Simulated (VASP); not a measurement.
Here is the system:

```xyz
1
Lattice="-3.0101 2.9596 3.0152 3.0101 -2.9596 3.0152 3.0101 2.9596 -3.0152" Properties=species:S:1:pos:R:3 pbc="T T T"
Cs     0.0000     0.0000     0.0000
```

Computed with PBE GGA, VASP's PBE PAW potentials (set 64) (plane waves; VASP). Numerical set-up: 400 eV cut-off, 1×1×1 Γ-centred mesh, first-order Methfessel-Paxton smearing of 0.10 eV, potentials Cs_sv.

**Question.** Predict the energy per atom (σ→0).

**Answer.** 
- energy per atom (σ→0): -1.592 eV/atom

The absolute energy has meaning only against runs of the same code, potentials and settings.

The compound is Cs in the bcc structure. The cell was not relaxed at this level, and the lattice is slightly strained (orthorhombic). The k-mesh is coarse (spacing up to 1.49 per Å, 2π included), and with Γ alone the energy of this metal is far from converged in it. The run is one of a series of settings (KPOINTS 1×1×1 Γ-centred mesh against the base run), some of them coarse on purpose.
